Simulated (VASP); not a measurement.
# Vacuum and the quasiparticle gap of a sheet of InTe, part 2 of 5

How does the G0W0 gap of a single sheet of InTe depend on the vacuum between its repeats?

VASP 6.6.1, plane waves and PAW; the level of theory is named at each step.

So far. Step 2 (Relaxation): At PBE, with these data sets, the largest force is down to 0.0073 eV/Å.

### 3. Ground state

This step: PBE; plane waves and PAW (In_d_GW, Te_GW) (VASP 6.6.1).

The orbitals come from a self-consistent PBE run with a tight EDIFF and a narrow smearing. KPOINTS_OPT adds the bands along a path, which shows whether the mesh holds the band edges.

INCAR reads:

```
SYSTEM = InTe
PREC = Accurate
ENCUT = 300
EDIFF = 1E-08
NELM = 100
ISMEAR = 0
SIGMA = 0.01
LREAL = .FALSE.
ALGO = Normal
GGA = PE
NBANDS = 25
LORBIT = 11
LWAVE = .TRUE.
LCHARG = .FALSE.
KPAR = 8
```

POSCAR reads:

```
InTe
1.0
    4.3784960000      0.0000000000      0.0000000000
   -2.1892480000      3.7918887664      0.0000000000
    0.0000000000      0.0000000000     13.0000000000
In Te
2 2
Direct
    0.3333333333      0.6666666667      0.6086473762
    0.3333333333      0.6666666667      0.3913526238
    0.6666666667      0.3333333333      0.7153801800
    0.6666666667      0.3333333333      0.2846198200
```

KPOINTS reads:

```
Automatic mesh
0
Gamma
9 9 1
0 0 0
```

KPOINTS_OPT reads:

```
Line mode
12
Line-mode
Reciprocal
  0.00000000   0.00000000   0.00000000 GAMMA
  0.50000000   0.00000000   0.00000000 M

  0.50000000   0.00000000   0.00000000 M
  0.33333333   0.33333333   0.00000000 K

  0.33333333   0.33333333   0.00000000 K
  0.00000000   0.00000000   0.00000000 GAMMA

  0.00000000   0.00000000   0.00000000 GAMMA
  0.00000000   0.00000000   0.50000000 A

  0.00000000   0.00000000   0.50000000 A
  0.50000000   0.00000000   0.50000000 L

  0.50000000   0.00000000   0.50000000 L
  0.33333333   0.33333333   0.50000000 H

  0.33333333   0.33333333   0.50000000 H
  0.00000000   0.00000000   0.50000000 A

  0.50000000   0.00000000   0.50000000 L
  0.50000000   0.00000000   0.00000000 M

  0.33333333   0.33333333   0.00000000 K
  0.33333333   0.33333333   0.50000000 H
```

Potentials, in the order of the species: In_d_GW and Te_GW (PBE family, release 64).

On the command line:

```console
> mpirun -np 8 vasp_std
```

Output:

```text
[banner, memory and clock lines left out]
running    8 mpi-ranks, on    1 nodes
 distrk:  each k-point on    1 cores,    8 groups
 distr:  one band on    1 cores,    1 groups

 POSCAR found type information on POSCAR InTe
 POSCAR found :  2 types and       4 ions
 [... a notice as in an earlier step ...]

 LDA part: xc-table for (Slater+PW92), standard interpolation
 POSCAR, INCAR and KPOINTS ok, starting setup
 FFT: planning ... GRIDC
 FFT: planning ... GRID_SOFT
 FFT: planning ... GRID
 WAVECAR not read
 entering main loop
       N       E                     dE             d eps       ncg     rms          rms(c)
DAV:   1     0.417983333786E+03    0.41798E+03   -0.10720E+04   673   0.161E+03
DAV:   2     0.738511605985E+02   -0.34413E+03   -0.33140E+03   732   0.479E+02
DAV:   3    -0.273593289382E+01   -0.76587E+02   -0.75318E+02   990   0.401E+02
DAV:   4    -0.126085874726E+02   -0.98727E+01   -0.98545E+01  1128   0.114E+02
DAV:   5    -0.128866535638E+02   -0.27807E+00   -0.27797E+00  1088   0.207E+01    0.431E+00
DAV:   6    -0.127078727192E+02    0.17878E+00   -0.48890E-01  1192   0.163E+01    0.239E+00
DAV:   7    -0.126879010205E+02    0.19972E-01   -0.20268E-01  1104   0.410E+00    0.768E-01
DAV:   8    -0.126874748490E+02    0.42617E-03   -0.21891E-02  1064   0.289E+00    0.158E-01
DAV:   9    -0.126877263464E+02   -0.25150E-03   -0.27558E-03   992   0.953E-01    0.665E-02
DAV:  10    -0.126879284609E+02   -0.20211E-03   -0.58466E-04   912   0.192E-01    0.204E-02
DAV:  11    -0.126879458988E+02   -0.17438E-04   -0.14308E-04  1160   0.151E-01    0.129E-02
DAV:  12    -0.126879379246E+02    0.79742E-05   -0.30731E-05   968   0.659E-02    0.541E-03
DAV:  13    -0.126879273736E+02    0.10551E-04   -0.14422E-05   864   0.287E-02    0.278E-03
DAV:  14    -0.126879264516E+02    0.92201E-06   -0.22162E-06  1056   0.136E-02    0.112E-03
DAV:  15    -0.126879267609E+02   -0.30927E-06   -0.49722E-07   832   0.684E-03    0.569E-04
DAV:  16    -0.126879267885E+02   -0.27606E-07   -0.11390E-07   752   0.306E-03    0.139E-04
DAV:  17    -0.126879267619E+02    0.26540E-07   -0.94568E-09   616   0.201E-03    0.669E-05
DAV:  18    -0.126879267646E+02   -0.26625E-08   -0.39506E-09   560   0.117E-03
   1 F= -.12687927E+02 E0= -.12687927E+02  d E =-.136702E-49
 Start KPOINTS_OPT (optional k-point list driver)
k-point batch [1-12\108]
       N       E                     dE             ncg
DAV:   1     0.116576848696E+04   -0.32829E+04      677
DAV:   2    -0.292923314008E+04   -0.40950E+04      734
DAV:   3    -0.388952119992E+04   -0.96029E+03      964
DAV:   4    -0.401161993894E+04   -0.12210E+03     1136
DAV:   5    -0.401485514909E+04   -0.32352E+01     1056
DAV:   6    -0.401504181976E+04   -0.18667E+00     1104
DAV:   7    -0.401505351979E+04   -0.11700E-01     1136
DAV:   8    -0.401505423933E+04   -0.71954E-03     1136
DAV:   9    -0.401505429230E+04   -0.52970E-04     1152
DAV:  10    -0.401505429637E+04   -0.40692E-05     1136
DAV:  11    -0.401505429670E+04   -0.32953E-06     1088
DAV:  12    -0.401505429673E+04   -0.21826E-07      664
DAV:  13    -0.401505429673E+04   -0.48817E-08      616
[...]
k-point batch [97-108\108]
       N       E                     dE             ncg
DAV:   1     0.109328870602E+04   -0.93317E+04      644
DAV:   2    -0.302448317430E+04   -0.41178E+04      677
DAV:   3    -0.399509657950E+04   -0.97061E+03      958
DAV:   4    -0.411575169321E+04   -0.12066E+03     1104
DAV:   5    -0.411915696886E+04   -0.34053E+01     1048
DAV:   6    -0.411934963754E+04   -0.19267E+00     1120
DAV:   7    -0.411936130667E+04   -0.11669E-01     1112
DAV:   8    -0.411936233895E+04   -0.10323E-02     1176
DAV:   9    -0.411936242201E+04   -0.83059E-04     1112
DAV:  10    -0.411936242736E+04   -0.53516E-05     1168
DAV:  11    -0.411936242781E+04   -0.44767E-06     1064
DAV:  12    -0.411936242784E+04   -0.31214E-07      728
DAV:  13    -0.411936242785E+04   -0.52805E-08      624
 writing wavefunctions
```

It took 2.9 min on 8 MPI ranks of AMD EPYC 7R13 (Zen 3), shared host; peak memory 2.2 GiB.

From OUTCAR (step 3):

```text
The static configuration has the point symmetry D_3h.

 Found     12 irreducible k-points:

   k-points           NKPTS =     12   k-points in BZ     NKDIM =     12   number of bands    NBANDS=     25

   dimension x,y,z NGX =    28 NGY =   28 NGZ =   80
   dimension x,y,z NGXF=    56 NGYF=   56 NGZF=  160

   ENCUT  =  300.0 eV  22.05 Ry    4.70 a.u.   6.18  6.18 18.36*2*pi/ulx,y,z

   NELECT =      38.0000    total number of electrons

 E-fermi :   0.4658

 k-point     1 :       0.0000    0.0000    0.0000
  band No.  band energies     occupation
    ...
     15      -0.0333      2.00000
     16      -0.0333      2.00000
     17       0.0749      2.00000
     18       0.0749      2.00000
     19       0.3033      2.00000
     20       1.7442      0.00000
     21       2.6077      0.00000
     22       4.1412      0.00000
     23       4.1412      0.00000
     24       5.1129      0.00000
    ...

 k-point     2 :       0.1111    0.0000    0.0000
  band No.  band energies     occupation
    ...
     15      -0.7151      2.00000
     16      -0.5525      2.00000
     17      -0.1915      2.00000
     18      -0.0636      2.00000
     19       0.3623      2.00000
     20       2.2869      0.00000
     21       3.1024      0.00000
     22       3.8325      0.00000
     23       4.3069      0.00000
     24       4.9978      0.00000
    ...

  Total       -0.1284337     -0.1284337     -0.2351251      0.0000000      0.0000000      0.0000000
  in kB       -0.9533792     -0.9533792     -1.7453624      0.0000000      0.0000000      0.0000000
  external PRESSURE =      -1.2173736 kB  Pullay stress =       0.0000000 kB

  energy-cutoff  :      300.00
  volume of cell :      215.84
      direct lattice vectors                 reciprocal lattice vectors
     4.378496000  0.000000000  0.000000000     0.228388926  0.131860408  0.000000000
    -2.189248000  3.791888766  0.000000000     0.000000000  0.263720816  0.000000000
     0.000000000  0.000000000 13.000000000     0.000000000  0.000000000  0.076923077

 POSITION                                       TOTAL-FORCE (eV/Angst)
 -----------------------------------------------------------------------------------
     -0.00000      2.52793      7.91242        -0.000000      0.000000     -0.003308
     -0.00000      2.52793      5.08758        -0.000000      0.000000      0.003308
      2.18925      1.26396      9.29994         0.000000     -0.000000     -0.003667
      2.18925      1.26396      3.70006         0.000000     -0.000000      0.003667
 -----------------------------------------------------------------------------------
    total drift:                               -0.000002      0.000001     -0.000000

  FREE ENERGIE OF THE ION-ELECTRON SYSTEM (eV)
  ---------------------------------------------------
  free  energy   TOTEN  =       -12.6879267646 eV

  energy  without entropy=      -12.6879267646  energy(sigma->0) =      -12.68792676

 total charge
# of ion       s       p       d       f       tot
--------------------------------------------------
    1        0.855   0.580  10.003   0.009  11.446
    2        0.855   0.580  10.003   0.009  11.446
    3        1.605   2.547   0.037   0.000   4.189
    4        1.605   2.547   0.037   0.000   4.189
--------------------------------------------------
tot          4.919   6.254  20.079   0.019  31.270

[... 2 parts as in an earlier step ...]

[... 7 further parts left out ...]
```

This step gave:

| Property | Result |
| --- | --- |
| free energy (TOTEN) | -12.69 eV |
| Fermi energy | 0.4658 eV |
| least gap on mesh and path | 1.300 eV |
| least direct gap on mesh and path | 1.352 eV |

The highest empty bands on the path are converged less tightly, to about 0.1 eV. The electronic bands at the labelled points (eV, zero at the valence-band top; v1 is the highest filled band, c1 the lowest empty one):

```csv
point,v4,v3,v2,v1,c1,c2,c3,c4
Γ,-0.43,-0.32,-0.32,-0.09,1.35,2.21,3.75,3.75
0.45 of the way,-1.56,-0.95,-0.78,-0.15,2.17,2.37,3.98,4.20
M,-1.47,-1.39,-1.26,-1.05,1.50,2.08,3.66,3.70
0.55 of the way,-2.14,-1.81,-1.19,-1.10,2.06,2.51,3.69,4.38
K,-2.57,-1.61,-1.31,-1.12,2.26,2.32,3.81,4.46
0.55 of the way,-1.54,-1.38,-1.15,-0.19,2.42,2.85,3.49,4.30
Γ,-0.43,-0.32,-0.32,-0.09,1.35,2.21,3.75,3.75
0.45 of the way,-0.43,-0.32,-0.32,-0.07,1.33,2.22,3.75,3.75
A,-0.43,-0.32,-0.32,-0.05,1.30,2.22,3.75,3.75
0.45 of the way,-1.57,-0.95,-0.78,-0.13,2.15,2.40,4.03,4.20
L,-1.47,-1.39,-1.26,-1.04,1.49,2.09,3.67,3.68
0.45 of the way,-1.98,-1.79,-1.22,-1.07,1.95,2.52,3.69,4.24
H,-2.57,-1.61,-1.31,-1.13,2.25,2.32,3.85,4.42
0.45 of the way,-1.73,-1.51,-1.46,-0.33,2.40,2.86,3.55,4.36
A,-0.43,-0.32,-0.32,-0.05,1.30,2.22,3.75,3.75
jump to L,-1.47,-1.39,-1.26,-1.04,1.49,2.09,3.67,3.68
0.55 of the way,-1.47,-1.39,-1.26,-1.05,1.50,2.08,3.66,3.70
M,-1.47,-1.39,-1.26,-1.05,1.50,2.08,3.66,3.70
jump to K,-2.57,-1.61,-1.31,-1.12,2.26,2.32,3.81,4.46
0.55 of the way,-2.57,-1.61,-1.31,-1.12,2.26,2.32,3.83,4.44
H,-2.57,-1.61,-1.31,-1.13,2.25,2.32,3.85,4.42
```

The cell has a gap of 1.30 eV on mesh and path. Spin-orbit coupling is left out, which can shift or reorder these edges.

### 4. Empty bands, box 13 Å

The next step needs empty bands that the ground-state run didn't converge, so the Hamiltonian is diagonalised exactly for NBANDS bands, in a single step. LOPTICS writes the k-derivatives of the orbitals (WAVEDER), which give the long-wavelength limit of the screening.

INCAR reads:

```
SYSTEM = InTe
PREC = Accurate
ENCUT = 300
ISMEAR = 0
SIGMA = 0.01
LREAL = .FALSE.
GGA = PE
NBANDS = 424
ALGO = Exact
NELM = 1
LWAVE = .TRUE.
LCHARG = .FALSE.
LOPTICS = .TRUE.
NEDOS = 1000
CSHIFT = 0.1
```

POSCAR is that of step 3.

KPOINTS is that of step 3.

On the command line:

```console
> mpirun -np 8 vasp_std
```

Output:

```text
[banner, memory and clock lines left out]
running    8 mpi-ranks, on    1 nodes
 distrk:  each k-point on    8 cores,    1 groups
 distr:  one band on    1 cores,    8 groups

 POSCAR found type information on POSCAR InTe
 POSCAR found :  2 types and       4 ions
 [... a notice as in an earlier step ...]

 LDA part: xc-table for (Slater+PW92), standard interpolation
 found WAVECAR, reading the header
  number of bands has changed, file:    25 present:   424
  trying to continue reading WAVECAR, but it might fail
 POSCAR, INCAR and KPOINTS ok, starting setup
 FFT: planning ... GRIDC
 FFT: planning ... GRID_SOFT
 FFT: planning ... GRID
 reading WAVECAR
 random initialization beyond band           25
 the WAVECAR file was read successfully
 initial charge from wavefunction
 entering main loop
       N       E                     dE             d eps       ncg     rms          rms(c)
DIA:   1    -0.126879267674E+02   -0.12688E+02    0.00000E+00     0   0.000E+00
   1 F= -.12687927E+02 E0= -.12687927E+02  d E =-.151636E-16
 writing wavefunctions
 optical routines
 imaginary and real dielectric function
 recalculating local potential from charge density
 direction            1
 direction            2
 direction            3
```

Run time: 3.8 min. Hardware: 8 MPI ranks; peak memory 3 GiB.

Parts of OUTCAR (step 4):

```text
The static configuration has the point symmetry D_3h.

 Found     12 irreducible k-points:

   k-points           NKPTS =     12   k-points in BZ     NKDIM =     12   number of bands    NBANDS=    424

   NELECT =      38.0000    total number of electrons

 E-fermi :   0.4179

 k-point     1 :       0.0000    0.0000    0.0000
  band No.  band energies     occupation
    ...
     15      -0.0333      2.00000
     16      -0.0333      2.00000
     17       0.0749      2.00000
     18       0.0749      2.00000
     19       0.3033      2.00000
     20       1.7442      0.00000
     21       2.6077      0.00000
     22       4.1412      0.00000
     23       4.1413      0.00000
     24       5.1126      0.00000
    ...

 k-point     2 :       0.1111    0.0000    0.0000
  band No.  band energies     occupation
    ...
     15      -0.7151      2.00000
     16      -0.5524      2.00000
     17      -0.1914      2.00000
     18      -0.0636      2.00000
     19       0.3623      2.00000
     20       2.2869      0.00000
     21       3.1024      0.00000
     22       3.8325      0.00000
     23       4.3069      0.00000
     24       4.9978      0.00000
    ...

  Total       -0.1279609     -0.1279609     -0.2349670      0.0000000      0.0000000     -0.0000000
  in kB       -0.9498699     -0.9498699     -1.7441891      0.0000000      0.0000000     -0.0000000
  external PRESSURE =      -1.2146430 kB  Pullay stress =       0.0000000 kB

 POSITION                                       TOTAL-FORCE (eV/Angst)
 -----------------------------------------------------------------------------------
     -0.00000      2.52793      7.91242        -0.000000     -0.000000     -0.003226
     -0.00000      2.52793      5.08758        -0.000000      0.000000      0.003226
      2.18925      1.26396      9.29994         0.000000     -0.000000     -0.003665
      2.18925      1.26396      3.70006         0.000000      0.000000      0.003665
 -----------------------------------------------------------------------------------
    total drift:                               -0.000002      0.000001     -0.000000

  FREE ENERGIE OF THE ION-ELECTRON SYSTEM (eV)
  ---------------------------------------------------
  free  energy   TOTEN  =       -12.6879267674 eV

  energy  without entropy=      -12.6879267674  energy(sigma->0) =      -12.68792677

 plasma frequency squared (from intraband transitions) (eV^2)
  --------------------------------------------------------------------------------------
       0.000       0.000       0.000
       0.000       0.000      -0.000
       0.000      -0.000       0.000

[... 8 parts as in an earlier step ...]

[... 4 further parts left out ...]
```

The gap is read on the k-mesh alone, so it is an upper bound where the band edges lie off the mesh.

Numbers from this step:

- gap on the k-mesh: 1.382 eV
- least direct gap on the k-mesh: 1.441 eV

WAVECAR now holds 424 bands for 38 electrons.

[end of part 2 of 5]

[Lines on the potential files, build, host, timing and source positions are cut from VASP's logs without a mark.]

[Logs are printed without paths, hosts, clocks, repeated set-up lines and the standing remarks that a program may print on its own settings, such as how far it seeks lower states.]

[Hosts, paths, dates, database ids (printed as entryN), source tags and the programs' standing remarks are cut or masked in the printed files.]

[Pressures printed for these runs are not shown converged in the cutoff: they can be off by several GPa and have the wrong sign.]

[In band tables of VASP the shares of atoms and orbitals are scaled to a sum of 1 inside the atoms' spheres.]
